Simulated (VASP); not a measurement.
OSZICAR of a VASP run on EuO (rock salt):

### OSZICAR
```
       N       E                     dE             d eps       ncg     rms          rms(c)
DAV:   1     0.877704755973E+02    0.87770E+02   -0.63790E+03   826   0.121E+03
DAV:   2    -0.720203698783E+01   -0.94973E+02   -0.87294E+02  1162   0.319E+02
DAV:   3    -0.150231567112E+02   -0.78211E+01   -0.77068E+01  1184   0.957E+01
DAV:   4    -0.151338989447E+02   -0.11074E+00   -0.11049E+00  1235   0.958E+00
DAV:   5    -0.151345037612E+02   -0.60482E-03   -0.60428E-03  1091   0.600E-01    0.155E+01
DAV:   6    -0.133050319010E+02    0.18295E+01   -0.13211E+01  1225   0.295E+01    0.157E+01
DAV:   7    -0.132018277721E+02    0.10320E+00   -0.58827E-01  1194   0.722E+00    0.939E+00
DAV:   8    -0.132113692976E+02   -0.95415E-02   -0.80511E-02  1180   0.384E+00    0.603E-01
DAV:   9    -0.132111026926E+02    0.26660E-03   -0.29273E-03  1032   0.528E-01    0.115E-01
DAV:  10    -0.132115348895E+02   -0.43220E-03   -0.63856E-04  1127   0.290E-01    0.954E-02
DAV:  11    -0.132115463275E+02   -0.11438E-04   -0.45437E-05  1189   0.832E-02    0.332E-02
DAV:  12    -0.132115506133E+02   -0.42857E-05   -0.66516E-06   874   0.234E-02    0.142E-03
DAV:  13    -0.132115507581E+02   -0.14488E-06   -0.14197E-07  1046   0.369E-03    0.100E-03
DAV:  14    -0.132115508227E+02   -0.64543E-07   -0.30945E-08   651   0.189E-03
   1 F= -.13713172E+02 E0= -.13713172E+02  d E =-.668179E-11
```

Question: Which electronic solver shows in the log?

Answer: It is blocked Davidson (ALGO = Normal, or the opening steps of other solvers). The INCAR had ALGO = Normal.

Question: Can the final energy be trusted as converged?

Answer: The calculation finished and met its thresholds. It stopped with EDIFF = 1E-7, NELM = 100 (PBE GGA with D4 dispersion, plane waves, VASP's PBE PAW potentials (set 64)). The 4f electrons are frozen in the core of the lanthanide potential, so 4f levels, which can set the real gap, and their magnetism are missing.

The compound is EuO in the rock salt structure. This cell is one point of a volume scan, at 1.06 of the reference volume.
